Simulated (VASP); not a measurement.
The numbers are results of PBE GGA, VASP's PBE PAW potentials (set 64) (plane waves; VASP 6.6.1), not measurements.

A VASP calculation is set up with these files.

**POSCAR**
```
RuSi
1
    4.7351748087     0.0000000000     0.0000000000
   -0.0000000000     4.7351748087     0.0000000000
   -0.0000000000    -0.0000000000     4.7351748087
Si Ru
4 4
Direct
  0.1623188702   0.3376811298   0.6623188702
  0.6623188702   0.1623188702   0.3376811298
  0.8376811298   0.8376811298   0.8376811298
  0.3376811298   0.6623188702   0.1623188702
  0.8704675842   0.6295324158   0.3704675842
  0.3704675842   0.8704675842   0.6295324158
  0.1295324158   0.1295324158   0.1295324158
  0.6295324158   0.3704675842   0.8704675842
```

File KPOINTS:
```
Automatic mesh
0
Gamma
5 5 5
0 0 0
```

### INCAR
```
SYSTEM = RuSi
PREC = Accurate
ENCUT = 500
EDIFF = 1E-6
NELM = 100
ALGO = Normal
LREAL = .FALSE.
LASPH = .TRUE.
ISMEAR = 0
SIGMA = 0.05
GGA = PE
LMAXMIX = 4
LWAVE = .FALSE.
LCHARG = .FALSE.
IBRION = 2
ISIF = 3
NSW = 40
EDIFFG = -0.02
```

POTCAR, in this order: Si Ru_pv (PBE.64 set). Program: vasp_std.

The run wrote:

**OSZICAR**
```
       N       E                     dE             d eps       ncg     rms          rms(c)
DAV:   1     0.709303387794E+03    0.70930E+03   -0.39813E+04   946   0.165E+03
DAV:   2    -0.312978799516E+02   -0.74060E+03   -0.72557E+03   981   0.485E+02
DAV:   3    -0.660625363862E+02   -0.34765E+02   -0.34201E+02  1182   0.925E+01
DAV:   4    -0.667693759253E+02   -0.70684E+00   -0.70435E+00  1132   0.120E+01
DAV:   5    -0.667818399695E+02   -0.12464E-01   -0.12457E-01  1241   0.171E+00    0.313E+01
DAV:   6    -0.642404226148E+02    0.25414E+01   -0.22072E+01  1078   0.266E+01    0.713E+00
DAV:   7    -0.637934645440E+02    0.44696E+00   -0.31330E+00  1073   0.974E+00    0.713E+00
DAV:   8    -0.636861726523E+02    0.10729E+00   -0.41405E-01  1035   0.357E+00    0.772E-01
DAV:   9    -0.636847042493E+02    0.14684E-02   -0.18151E-02  1201   0.667E-01    0.474E-01
DAV:  10    -0.636841935148E+02    0.51073E-03   -0.26163E-03  1086   0.328E-01    0.118E-01
DAV:  11    -0.636841744179E+02    0.19097E-04   -0.25171E-04  1097   0.889E-02    0.529E-02
DAV:  12    -0.636841741000E+02    0.31795E-06   -0.16421E-05  1102   0.233E-02    0.113E-02
DAV:  13    -0.636841708780E+02    0.32220E-05   -0.24257E-06   692   0.937E-03    0.422E-03
DAV:  14    -0.636841705102E+02    0.36773E-06   -0.29294E-07   563   0.302E-03
   1 F= -.63684171E+02 E0= -.63684168E+02  d E =-.636842E+02
```

OUTCAR:
```
------------------------ aborting loop because EDIFF is reached ----------------------------------------
  FORCE on cell =-STRESS in cart. coord.  units (eV):
  Direction    XX          YY          ZZ          XY          YZ          ZX
  --------------------------------------------------------------------------------------
  Total        0.0022844      0.0022844      0.0022844      0.0000000      0.0000000      0.0000000
  in kB        0.0344724      0.0344724      0.0344724      0.0000000      0.0000000      0.0000000
  external PRESSURE =       0.0344724 kB  Pullay stress =       0.0000000 kB
  volume of cell :      106.17
      direct lattice vectors                 reciprocal lattice vectors
     4.735174809  0.000000000  0.000000000     0.211185445  0.000000000  0.000000000
     0.000000000  4.735174809  0.000000000     0.000000000  0.211185445  0.000000000
     0.000000000  0.000000000  4.735174809     0.000000000  0.000000000  0.211185445
 POSITION                                       TOTAL-FORCE (eV/Angst)
 -----------------------------------------------------------------------------------
      0.76861      1.59898      3.13620         0.001077     -0.001077      0.001077
      3.13620      0.76861      1.59898         0.001077      0.001077     -0.001077
      3.96657      3.96657      3.96657        -0.001077     -0.001077     -0.001077
      1.59898      3.13620      0.76861        -0.001077      0.001077      0.001077
      4.12182      2.98095      1.75423         0.005366     -0.005366      0.005366
      1.75423      4.12182      2.98095         0.005366      0.005366     -0.005366
      0.61336      0.61336      0.61336        -0.005366     -0.005366     -0.005366
      2.98095      1.75423      4.12182        -0.005366      0.005366      0.005366
 -----------------------------------------------------------------------------------
    total drift:                                0.000000      0.000000      0.000000
  FREE ENERGIE OF THE ION-ELECTRON SYSTEM (eV)
  ---------------------------------------------------
  free  energy   TOTEN  =       -63.6841705102 eV

  energy  without entropy=      -63.6841652460  energy(sigma->0) =      -63.68416788

 reached required accuracy - stopping structural energy minimisation
```
(Selected blocks of OUTCAR.)

The compound is RuSi in the B20 structure. It was relaxed first.
